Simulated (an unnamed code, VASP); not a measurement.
**Hf4H (H/Hf(0001)): VASP beside the unnamed code**

Aim: how closely do two programs agree when they are given the same cell, functional and k mesh? Of the first pair: The structure shown is the start of the unnamed-code relaxation below; VASP solves that cell, so the two are compared at the walk's first step.

Calculated with the unnamed code; plane waves, with VASP 6.6.1 beside it; PBE.

## 1. Starting point

The cell holds 5 atoms: 4 Hf and 1 H. Cell: a = 3.200 Å, b = 3.200 Å, c = 26.594 Å, α = 90.0°, β = 90.0°, γ = 60.0°. Vacuum lies along c.

## 2. The unnamed code: relaxation, PBE

The unnamed code runs on its default PAW (the set named soft_2) files.

The two programs are compared at the cell with which this relaxation starts, whose forces are those of its first step.

Contents of input.yaml:

```yaml
crystal:
  lattice:
    - [3.2, 0.0, 0.0]
    - [1.6, 2.7712812921, 0.0]
    - [0.0, 0.0, 26.593625136]
  atoms:
    - { symbol: Hf, position: [0.6666666667, 0.6666666667, 0.3384269709] }
    - { symbol: Hf, position: [0.0, 0.0, 0.4336076763] }
    - { symbol: Hf, position: [0.6666666667, 0.6666666667, 0.5328648498] }
    - { symbol: Hf, position: [0.0, 0.0, 0.6223377317] }
    - { symbol: H, position: [0.3333333333, 0.3333333333, 0.6615730291] }
kpoints:
  mp_grid: { grid: [12, 12, 1] }
hamiltonian:
  xc: pbe
scf:
  occupations: { method: fermi_dirac, width: 0.1 }
  convergence: { dr2_threshold: 1.0e-08 }
efield:
  axis: 3
  dipole_correction: true
  ramp_position: 0.97
  ramp_width: 0.06
relax:
  f_tol: 0.02
  max_steps: 60
  constraints: [{ sites: [0, 1] }]
output:
  write_potential: true
  write_density: true
  volumetric_format: npy
```

Launch:

```bash
$ dft run input.yaml --threads 4 --pin off --max-ram 16384MiB --backend cpu --events-out ev --progress --plain --runs-dir out
```

Numbers of over 12 decimals in the logs are rounded to 6 here.

Output:

```text
Engine: dft, aarch64-unknown-linux-gnu
Pseudopotentials: kind: paw
Pseudopotential: Hf, paw, valence charge 26, recommended cutoff 420 eV (normal), Hf.paw
Pseudopotential: H, paw, valence charge 1, recommended cutoff 420 eV (normal), H.paw
Functional definition: PBE
  parameter kappa = 0.804
  parameter beta = 0.066725
  exchange = pbe_x(kappa = kappa, mu = beta*pi^2/3)
  correlation = pbe_c(beta = beta)
Crystal: 5 atoms, lattice volume = 235.835 Å³
Basis set: ecut = 420 eV, 4685 PW (Γ), exchange–correlation on 48×48×360 points (8 copies of the dense FFT grid, shifted against one another)
Bands: 63, of which v1, the nominal top of the filled ones, is band 53 counted from 1 (52 counted from 0)
Symmetry: 6 space group operations
Space group: P3m1 (ITA 156), of the structure as read, at distance tolerance 6.2e-5 Å
k-points: 19 of 144 (time reversal used)
Non-local potential: Hf, projectors of the file, l = 0: 3, l = 1: 2, l = 2: 2, l = 3: 3
Non-local potential: H, projectors of the file, l = 0: 2, l = 1: 1
PAW form: soft (Blöchl's): semilocal exchange-correlation on the pseudo side does not see the compensation charge
PAW one-centre angular grid: Hf, 590 points (default); XC on 64 Gauss nodes
PAW one-centre angular grid: H, 110 points (default); XC on 64 Gauss nodes
Initial density: superposition of atomic densities (neutral atoms: chi_scale 0, normalization atom), corrected by the library's trained network
Initial wavefunctions: pseudopotential atomic-orbital guess
Functional: x = pbe(κ = 0.804, μ = 0.219515), c = pbe(β = 0.066725)
SCF iter   1: F=—  HF=-62900.581391 eV  |F-HF|=—  |Δ(HF+E_count)|=         —  Δρ=6.01e-3  dr2=1.13e0  ethr=1.77e-3  p=0.004 e·Å  D=2.72e-3 V/Å  ΔV_dip=-0.07 eV  dr2_dipole=2.07e-2  V_vac-E_F(+/−)=4.30/4.38 eV  ⟨swp⟩=5.9  Hψ=3984  notcnv=0
efield: sawtooth ramp at fractional position 0.9700 (set: `efield.ramp_position`, or a place that a band, a saddle search or an elastic batch's reference lends), width 0.0600; the density the first Hamiltonian is built on has a dipole p = 0.004 e·Å; the dipole correction subtracts the counter field D = 2.72e-3 V/Å, which shifts the + side's vacuum level by -0.07 eV against the − side's; the planar-averaged density in the ramp window peaks in size at 3.2e-5 e/Å³
preconditioner: auto → LDOS  [metal: Δε(μ)=0.006 eV  Ē_g=16.979 eV  σ=0.100 eV  W_gap=0.01  n_scr=62 (ndim 8)  ℏωp=23.8 eV  f_vac=0.568  D(μ)=4.80/eV (n_scr^D=16)  β→1.0]
SCF iter   2: F=—  HF=-62900.556511 eV  |F-HF|=—  |Δ(HF+E_count)|=   2.49e-2  Δρ=3.92e-3  dr2=4.69e-1  ethr=1.08e-3  p=0.042 e·Å  D=3.20e-2 V/Å  ΔV_dip=-0.85 eV  dr2_dipole=1.09e-1  V_vac-E_F(+/−)=3.51/4.36 eV  ⟨swp⟩=2.6  Hψ=1625  notcnv=0  defer=7
SCF iter   3: F=—  HF=-62900.534962 eV  |F-HF|=—  |Δ(HF+E_count)|=   2.15e-2  Δρ=1.18e-3  dr2=1.90e-2  ethr=4.47e-4  p=0.021 e·Å  D=1.63e-2 V/Å  ΔV_dip=-0.43 eV  dr2_dipole=2.32e-3  V_vac-E_F(+/−)=3.93/4.36 eV  ⟨swp⟩=2.1  Hψ=1495  notcnv=0  defer=7
SCF iter   4: F=—  HF=-62900.532998 eV  |F-HF|=—  |Δ(HF+E_count)|=   1.96e-3  Δρ=3.71e-4  dr2=4.05e-4  ethr=1.81e-5  p=0.024 e·Å  D=1.84e-2 V/Å  ΔV_dip=-0.49 eV  dr2_dipole=1.51e-8  V_vac-E_F(+/−)=3.88/4.36 eV  ⟨swp⟩=2.0  Hψ=2291  notcnv=0  defer=5
SCF iter   5: F=—  HF=-62900.533076 eV  |F-HF|=—  |Δ(HF+E_count)|=   7.74e-5  Δρ=1.50e-4  dr2=6.27e-5  ethr=3.86e-7  p=0.024 e·Å  D=1.84e-2 V/Å  ΔV_dip=-0.49 eV  dr2_dipole=2.41e-6  V_vac-E_F(+/−)=3.87/4.36 eV  ⟨swp⟩=2.0  Hψ=2130  notcnv=0  defer=5
SCF iter   6: F=—  HF=-62900.533173 eV  |F-HF|=—  |Δ(HF+E_count)|=   9.72e-5  Δρ=6.74e-5  dr2=1.67e-5  ethr=5.97e-8  p=0.024 e·Å  D=1.84e-2 V/Å  ΔV_dip=-0.49 eV  dr2_dipole=2.33e-7  V_vac-E_F(+/−)=3.88/4.37 eV  ⟨swp⟩=2.2  Hψ=2217  notcnv=0  defer=5
SCF iter   7: F=—  HF=-62900.533176 eV  |F-HF|=—  |Δ(HF+E_count)|=   3.06e-6  Δρ=2.74e-5  dr2=1.34e-6  ethr=1.59e-8  p=0.024 e·Å  D=1.84e-2 V/Å  ΔV_dip=-0.49 eV  dr2_dipole=6.90e-8  V_vac-E_F(+/−)=3.88/4.37 eV  ⟨swp⟩=2.1  Hψ=2180  notcnv=0  defer=5
SCF iter   8: F=—  HF=-62900.533052 eV  |F-HF|=—  |Δ(HF+E_count)|=   1.24e-4  Δρ=9.70e-6  dr2=3.02e-7  ethr=1.27e-9  p=0.024 e·Å  D=1.84e-2 V/Å  ΔV_dip=-0.49 eV  dr2_dipole=1.73e-8  V_vac-E_F(+/−)=3.88/4.37 eV  ⟨swp⟩=2.4  Hψ=2263  notcnv=0  defer=5
SCF iter   9: F=—  HF=-62900.533052 eV  |F-HF|=—  |Δ(HF+E_count)|=   4.68e-7  Δρ=3.22e-6  dr2=3.93e-8  ethr=2.87e-10  p=0.024 e·Å  D=1.84e-2 V/Å  ΔV_dip=-0.49 eV  dr2_dipole=4.70e-9  V_vac-E_F(+/−)=3.88/4.37 eV  ⟨swp⟩=2.1  Hψ=2063  notcnv=0  defer=5
SCF iter  10: F=-62900.533053 eV  HF=-62900.533052 eV  |F-HF|=1.44e-9  |Δ(HF+E_count)|=   6.89e-8  Δρ=1.20e-6  dr2=9.69e-9  ethr=9.52e-12  p=0.024 e·Å  D=1.84e-2 V/Å  ΔV_dip=-0.49 eV  dr2_dipole=1.01e-9  V_vac-E_F(+/−)=3.88/4.37 eV  ⟨swp⟩=10.9  Hψ=10372  notcnv=0
SCF 1 converged in 10 iterations: F = -62900.533053 eV  dr2 = 9.69e-9
[...]
preconditioner: auto → LDOS  [metal: Δε(μ)=0.024 eV  Ē_g=16.964 eV  σ=0.100 eV  W_gap=0.06  n_scr=62 (ndim 8)  ℏωp=23.8 eV  f_vac=0.563  D(μ)=4.85/eV (n_scr^D=16)  β→1.0]
SCF iter   2: F=—  HF=-62900.542650 eV  |F-HF|=—  |Δ(HF+E_count)|=   8.39e-5  Δρ=1.05e-4  dr2=8.58e-5  ethr=1.60e-6  p=0.023 e·Å  D=1.74e-2 V/Å  ΔV_dip=-0.46 eV  dr2_dipole=8.11e-7  V_vac-E_F(+/−)=3.90/4.36 eV  ⟨swp⟩=1.2  Hψ=1391  notcnv=0  defer=1
SCF iter   3: F=—  HF=-62900.542672 eV  |F-HF|=—  |Δ(HF+E_count)|=   2.20e-5  Δρ=5.46e-5  dr2=1.38e-5  ethr=8.17e-8  p=0.023 e·Å  D=1.74e-2 V/Å  ΔV_dip=-0.46 eV  dr2_dipole=1.14e-7  V_vac-E_F(+/−)=3.90/4.36 eV  ⟨swp⟩=2.0  Hψ=2113  notcnv=0  defer=1
SCF iter   4: F=—  HF=-62900.542661 eV  |F-HF|=—  |Δ(HF+E_count)|=   1.09e-5  Δρ=1.14e-5  dr2=1.17e-6  ethr=1.31e-8  p=0.023 e·Å  D=1.75e-2 V/Å  ΔV_dip=-0.46 eV  dr2_dipole=9.42e-8  V_vac-E_F(+/−)=3.90/4.36 eV  ⟨swp⟩=2.0  Hψ=2121  notcnv=0  defer=1
SCF iter   5: F=—  HF=-62900.542540 eV  |F-HF|=—  |Δ(HF+E_count)|=   1.21e-4  Δρ=3.90e-6  dr2=1.04e-7  ethr=1.12e-9  p=0.023 e·Å  D=1.75e-2 V/Å  ΔV_dip=-0.46 eV  dr2_dipole=3.99e-9  V_vac-E_F(+/−)=3.90/4.36 eV  ⟨swp⟩=2.0  Hψ=1795  notcnv=0  defer=1
SCF iter   6: F=-62900.542540 eV  HF=-62900.542540 eV  |F-HF|=1.59e-8  |Δ(HF+E_count)|=   2.25e-8  Δρ=1.45e-6  dr2=6.71e-9  ethr=9.52e-12  p=0.023 e·Å  D=1.75e-2 V/Å  ΔV_dip=-0.46 eV  dr2_dipole=4.40e-10  V_vac-E_F(+/−)=3.90/4.36 eV  ⟨swp⟩=11.7  Hψ=10273  notcnv=0
SCF 4 converged in 6 iterations: F = -62900.542540 eV  dr2 = 6.71e-9
relax step   4: F+E_penalty+E_count = -62900.54254005 eV  Δ(F+E_penalty+E_count) = -4.966e-5 eV  max|allowed force component| = 8.115e-3 eV/Å  Δτ_max = 0.0057 Å  (6 SCF iters, accepted)
NSCF: frozen V_eff on 19 k-points
the band table was solved once a step of the walk had ended and its energy, with any forces and stress, was formed, with the checks that follow a solve (5056 applications of the Hamiltonian). They found nothing against the state; the energy, forces and stress were not computed again (output.eigenvalues in the input reference)
WARN: The input density's exchange-correlation potential varies sharply where the density is thin. Do not read a vacuum level from v_tot or v_xc, or from such a field of the output density. On a cell that repeats whose density bears no net charge and no dipole along the vacuum's axis use v_es (v_loc + v_h of the components); under efield.dipole_correction with no amplitude use v_es + v_field, which holds any external [...]
SCF converged after 6 iterations
Free energy (F): -62900.542540 eV
Harris-Foulkes:  -62900.542540 eV  (|F-HF|=1.59e-8)
Internal energy: -62900.385337 eV  (E = F + TS)
E sigma→0 (E₀):  -62900.463939 eV
Entropy (-TS):   -0.157203 eV (-31.441 meV/atom)
Fermi energy:    5.163179 eV
Dipole field:    D = 0.017492 V/Å  (p = 0.022798 e·Å, saw-weighted, corrected)
Work function:   Φ+ = 3.8990 eV   Φ− = 4.3641 eV
Levels:          The Fermi level and band energies are counted from a zero that moves with the ramp; work functions are not
--- Per-component energies (eV) ---
  E_band       = -1397.453291
  E_kinetic    = 1704.914479
  E_local      = -214030.696415  (includes V_loc(G=0)·N_el)
  E_nonlocal   = -4976.423666
  E_hartree    = 105643.690972
  E_xc         = -1206.890769
  E_vxc        = -1072.941362  (∫ρ·V_xc dr)
  E_paw        = -27710.604262  (= ΣΔE_a)
  E_vpaw       = 5689.548742  (= ΣTr[D̂ρ^β])
  E_aug_tail   = -0.001171  (compensation charges beyond the density's cutoff)
  E_efield     = 0.000199  (sawtooth field / dipole correction)
  E_vefield    = 0.777399  (∫n·V_field dr)
  E_ewald      = 77675.625294
  E_smearing   = -0.157203  (= −TS)
  E_closure    = -0.000000  (closes the sum)
  Σ components = -62900.542540   (vs F -62900.542540, Δ=0.00e0)
--- Forces (eV/Å), atoms counted from 1 ---
  atom   1  Hf     0.00000000     0.00000000     0.65779797
  atom   2  Hf    -0.00000000    -0.00000000    -0.65209352
  atom   3  Hf     0.00000000     0.00000000    -0.00778809
  atom   4  Hf     0.00000000    -0.00000000     0.00811550
  atom   5  H      0.00000000     0.00000000    -0.00606040
  max |Σ_I F_I| component: 2.85e-5 eV/Å
--- Band table (eV; the first three rows and the last of 19) ---
  k-point 0: bands = [... 49 lower, 5.0007, 5.4093, 5.7437, 6.2241, 6.2241, 6.2881, 6.3282, 6.3282, ... 6 higher]
  k-point 1: bands = [... 49 lower, 4.9059, 5.2732, 5.6945, 5.8378, 6.0315, 6.3046, 6.3876, 6.4995, ... 6 higher]
  k-point 2: bands = [... 49 lower, 4.5671, 4.9382, 5.2119, 5.5136, 5.6865, 6.1000, 6.3895, 6.7782, ... 6 higher]
  k-point 18: bands = [... 49 lower, 3.8617, 4.0101, 4.1093, 5.1026, 5.1196, 5.3259, 5.3753, 5.5648, ... 6 higher]
--- Relaxed structure (4 steps of the walk, 3 accepted, 0 SCFs on fresh bases) ---
  F+E_penalty+E_count = -62900.54254005 eV   max|allowed force component| = 8.115e-3 eV/Å
  atoms:
    - { symbol: Hf, position: [0.666667, 0.666667, 0.3384269709] }
    - { symbol: Hf, position: [-1.8503717077624465e-17, -1.850371707762447e-17, 0.4336076763] }
    - { symbol: Hf, position: [0.666667, 0.666667, 0.532975] }
    - { symbol: Hf, position: [-1.6282772606116074e-17, -1.850371707762447e-17, 0.624422] }
    - { symbol: H, position: [0.333333, 0.333333, 0.664452] }
```

Run time: 27 s. Hardware: 4 threads of Arm Neoverse V1, shared host; peak memory 0.73 GiB.

The column dr2 measures how far the density is from self-consistency, as an energy; F and HF (Harris–Foulkes) agree once it is small.

## 3. VASP: single point, PBE, start cell, pair 1

The same cell, functional, mesh and smearing now go to VASP, with its own data sets.

Lines of VASP's logs that name or quote its potential files are left out.

Contents of INCAR:

```
SYSTEM = Hf4H
PREC = Accurate
ENCUT = 400
EDIFF = 1E-06
NELM = 120
ISMEAR = -1
SIGMA = 0.1
LREAL = .FALSE.
ALGO = Normal
GGA = PE
NBANDS = 26
LASPH = .TRUE.
LORBIT = 11
LWAVE = .FALSE.
LCHARG = .FALSE.
ISIF = 2
LDIPOL = .TRUE.
IDIPOL = 3
DIPOL = 0.5 0.5 0.521
LVHAR = .TRUE.
GGA_COMPAT = .FALSE.
NELMDL = -8
KPAR = 4
```

Contents of POSCAR:

```
Hf4H
1.0
    3.2000000000      0.0000000000      0.0000000000
    1.6000000000      2.7712812921      0.0000000000
    0.0000000000      0.0000000000     26.5936251360
Hf H
4 1
Direct
    0.6666667443      0.6666665112      0.3384269709
    0.0000000777      0.9999998446      0.4336076763
    0.6666667443      0.6666665112      0.5328648474
    0.0000000777      0.9999998446      0.6223377187
    0.3333334110      0.3333331779      0.6615730240
```

Contents of KPOINTS:

```
Automatic mesh
0
Gamma
12 12 1
0 0 0
```

PAW data sets: Hf_pv and H (PBE family, release 64).

Launch:

```bash
$ mpirun -np 4 vasp_std
```

Output:

```text
[banner, memory and clock lines left out]
running    4 mpi-ranks, on    1 nodes
 distrk:  each k-point on    1 cores,    4 groups
 distr:  one band on    1 cores,    1 groups

 POSCAR found type information on POSCAR HfH
 POSCAR found :  2 types and       5 ions
 LDA part: xc-table for (Slater+PW92), standard interpolation
 POSCAR, INCAR and KPOINTS ok, starting setup
 FFT: planning ... GRIDC
 FFT: planning ... GRID_SOFT
 FFT: planning ... GRID
 WAVECAR not read
 entering main loop
       N       E                     dE             d eps       ncg     rms          rms(c)
DAV:   1     0.125872769989E+03    0.12587E+03   -0.20545E+04  1340   0.106E+03
DAV:   2    -0.360722338027E+02   -0.16195E+03   -0.16008E+03  1222   0.257E+02
DAV:   3    -0.450796914516E+02   -0.90075E+01   -0.87913E+01  1246   0.468E+01
DAV:   4    -0.454851307620E+02   -0.40544E+00   -0.39910E+00  1454   0.922E+00
DAV:   5    -0.454948532092E+02   -0.97224E-02   -0.96451E-02  1354   0.130E+00
DAV:   6    -0.454952202557E+02   -0.36705E-03   -0.36612E-03  1446   0.253E-01
DAV:   7    -0.454952347974E+02   -0.14542E-04   -0.14526E-04  1362   0.452E-02
DAV:   8    -0.454952358497E+02   -0.10523E-05   -0.10507E-05  1294   0.100E-02    0.958E+01
DAV:   9    -0.651583694347E+02   -0.19663E+02   -0.20241E+02  1568   0.385E+01    0.681E+01
DAV:  10    -0.228555969666E+03   -0.16340E+03   -0.36532E+03  1572   0.103E+02    0.802E+01
DAV:  11    -0.843044080465E+02    0.14425E+03   -0.68990E+02  1540   0.827E+01    0.712E+01
DAV:  12    -0.756942367482E+02    0.86102E+01   -0.15474E+02  1364   0.386E+01    0.537E+01
DAV:  13    -0.565000574231E+02    0.19194E+02   -0.95529E+01  1378   0.205E+01    0.461E+01
DAV:  14    -0.561133333657E+02    0.38672E+00   -0.25448E+01  1438   0.132E+01    0.443E+01
[...]
DAV:  52    -0.422966694221E+02   -0.56231E-05   -0.66563E-06   998   0.821E-03    0.483E-02
DAV:  53    -0.422966744561E+02   -0.50339E-05   -0.25007E-05  1072   0.152E-02    0.206E-02
DAV:  54    -0.422966826576E+02   -0.82015E-05   -0.43351E-06   848   0.835E-03    0.145E-02
DAV:  55    -0.422966882575E+02   -0.55999E-05   -0.44301E-06   796   0.533E-03    0.896E-03
DAV:  56    -0.422966923652E+02   -0.41077E-05   -0.62191E-07   646   0.267E-03    0.128E-02
DAV:  57    -0.422966977047E+02   -0.53395E-05   -0.89291E-07   680   0.273E-03    0.101E-02
DAV:  58    -0.422966991785E+02   -0.14738E-05   -0.29518E-07   606   0.152E-03    0.107E-02
DAV:  59    -0.422966996973E+02   -0.51885E-06   -0.24128E-07   590   0.145E-03
   1 F= -.42296700E+02 E0= -.42219015E+02  d E =-.155370E+00
```

Parts of OUTCAR (step 3):

```text
ion  position               nearest neighbor table
   1  0.667  0.667  0.338-   2 3.13   2 3.13   2 3.13
   2  0.000  1.000  0.434-   1 3.13   1 3.13   1 3.13   3 3.22   3 3.22   3 3.22
   3  0.667  0.667  0.533-   4 3.01   4 3.01   4 3.01   2 3.22   2 3.22   2 3.22
   4  0.000  1.000  0.622-   5 2.12   5 2.12   5 2.12   3 3.01   3 3.01   3 3.01
   5  0.333  0.333  0.662-   4 2.12   4 2.12   4 2.12

  LATTYP: Found a hexagonal cell.
 ALAT       =     3.2000000000
 C/A-ratio  =     8.3105078550

 Subroutine GETGRP returns: Found  6 space group operations
 (whereof  6 operations were pure point group operations)

The static configuration has the point symmetry C_3v.

 Found     19 irreducible k-points:

   k-points           NKPTS =     19   k-points in BZ     NKDIM =     19   number of bands    NBANDS=     26

   dimension x,y,z NGX =    24 NGY =   24 NGZ =  180
   dimension x,y,z NGXF=    48 NGYF=   48 NGZF=  360

   ENCUT  =  400.0 eV  29.40 Ry    5.42 a.u.   5.22  5.22 43.37*2*pi/ulx,y,z

   NELECT =      41.0000    total number of electrons

 k-points in reciprocal lattice and weights: Automatic mesh
   0.00000000  0.00000000  0.00000000       0.007
   0.08333333  0.00000000  0.00000000       0.042
   0.16666667  0.00000000  0.00000000       0.042
   0.25000000  0.00000000  0.00000000       0.042
   0.33333333 -0.00000000  0.00000000       0.042
   0.41666667  0.00000000  0.00000000       0.042
   0.50000000  0.00000000  0.00000000       0.021
   0.16666667  0.08333333  0.00000000       0.042
   0.25000000  0.08333333  0.00000000       0.083
[...]
-0.41666667  0.25000000  0.00000000       0.083
  -0.33333333  0.33333333  0.00000000       0.014

 dipolmoment           0.000000      0.000000     -0.024313 electrons x Angstroem

 average (electrostatic) potential at core
       1 -43.2289       2 -42.8405       3 -42.6874       4 -43.0290       5 -37.2484

 E-fermi :  -0.5209

 k-point     1 :       0.0000    0.0000    0.0000
  band No.  band energies     occupation
    ...
     14      -7.0729      2.00000
     15      -5.7651      2.00000
     16      -4.5681      2.00000
     17      -2.0292      2.00000
     18      -0.6764      1.65124
     19      -0.2586      0.13540
     20       0.1084      0.00369
     21       0.5077      0.00007
     22       0.5077      0.00007
     23       0.6266      0.00002
    ...

 k-point     2 :       0.0833    0.0000    0.0000
  band No.  band energies     occupation
    ...
     14      -6.8840      2.00000
     15      -5.5860      2.00000
     16      -4.3659      2.00000
     17      -2.0419      2.00000
     18      -0.7708      1.84807
     19      -0.4050      0.47748
     20       0.0500      0.00661
     21       0.1411      0.00266
     22       0.3447      0.00035
     23       0.6159      0.00002
    ...

 k-point     3 :       0.1667    0.0000    0.0000
  band No.  band energies     occupation
    ...
     16      -3.8240      2.00000
     17      -2.1061      2.00000
     18      -1.1221      1.99511
     19      -0.7453      1.80818
     20      -0.5142      0.96658
     21      -0.1761      0.06166
     22       0.0393      0.00735
     23       0.4231      0.00016
     24       0.7154      0.00001
     25       1.0373      0.00000
    ...

  Total       -1.3217815     -1.3217815     -1.0823366      0.0000000      0.0000000      0.0000000
  in kB       -8.9797058     -8.9797058     -7.3530039      0.0000000      0.0000000      0.0000000
  external PRESSURE =      -8.4374719 kB  Pullay stress =       0.0000000 kB

  energy-cutoff  :      400.00
  volume of cell :      235.83
      direct lattice vectors                 reciprocal lattice vectors
     3.200000000  0.000000000  0.000000000     0.312500000 -0.180421959  0.000000000
     1.600000000  2.771281292  0.000000000     0.000000000  0.360843918  0.000000000
     0.000000000  0.000000000 26.593625136     0.000000000  0.000000000  0.037602997

 POSITION                                       TOTAL-FORCE (eV/Angst)
 -----------------------------------------------------------------------------------
      3.20000      1.84752      9.00000        -0.000000     -0.000000      0.705412
      1.60000      2.77128     11.53120         0.000000     -0.000000     -0.715837
      3.20000      1.84752     14.17081         0.000000      0.000000     -0.286560
      1.60000      2.77128     16.55022        -0.000000      0.000000      0.232248
      1.60000      0.92376     17.59363         0.000000     -0.000000      0.064737
 -----------------------------------------------------------------------------------
    total drift:                                0.000000      0.000495      0.000172

  FREE ENERGIE OF THE ION-ELECTRON SYSTEM (eV)
  ---------------------------------------------------
  free  energy   TOTEN  =       -42.2966996973 eV

  energy  without entropy=      -42.1413295382  energy(sigma->0) =      -42.21901462

 vacuum level on the upper side and lower side of the slab         3.349         3.846

 total charge
# of ion       s       p       d       tot
------------------------------------------
    1        0.409   6.264   1.481   8.154
    2        0.387   6.378   1.516   8.281
    3        0.395   6.407   1.554   8.356
    4        0.370   6.433   1.517   8.321
    5        0.547   0.008   0.000   0.555
--------------------------------------------------
tot          2.109  25.490   6.068  33.666

[... 3 further parts left out ...]
```

## 4. Comparison

Known differences besides the potentials themselves: the data sets hold 105 valence electrons in the unnamed code (on its default PAW (the set named soft_2) files) and 41 in VASP; the cutoff is 420 eV in the unnamed code and 400 eV in VASP. Total energies have different zeros and are not compared.

Forces (eV/Å; atoms numbered as in POSCAR):

| atom | unnamed code x, y, z | VASP x, y, z |
| --- | --- | --- |
| Hf1 | 0.000, 0.000, 0.668 | 0.000, 0.000, 0.705 |
| Hf2 | 0.000, 0.000, -0.698 | 0.000, 0.000, -0.716 |
| Hf3 | 0.000, 0.000, -0.311 | 0.000, 0.000, -0.287 |
| Hf4 | 0.000, 0.000, 0.268 | 0.000, 0.000, 0.232 |
| H5 | 0.000, 0.000, 0.072 | 0.000, 0.000, 0.065 |

The forces differ by 16 meV/Å r.m.s., which is 5.6 % of the r.m.s. force of 0.277 eV/Å (both taken over all components). Where the cell holds vacuum, a pressure given here is an average over it and none of the material.

## 5. Other set-ups

Further runs change the set-up of one program: the unnamed code's method, potentials or start, or VASP's data sets, cutoff or form of LDA. The table gives that difference for each run.

| run | r.m.s. force difference (meV/Å) |
| --- | --- |
| as above | 16 |
| VASP with the data sets Hf_sv and H and a cutoff of 520 eV | 11 |

(Continued in part 2 of 2.)

[Lines on the potential files, build, host, timing and source positions are cut from VASP's logs without a mark.]

[Logs are printed without paths, hosts, clocks, repeated set-up lines and the standing remarks that a program may print on its own settings, such as how far it seeks lower states.]

[Hosts, paths, dates, database ids (printed as entryN), source tags and the programs' standing remarks are cut or masked in the printed files.]

[VASP runs that did not converge can be left out without a line of their own.]
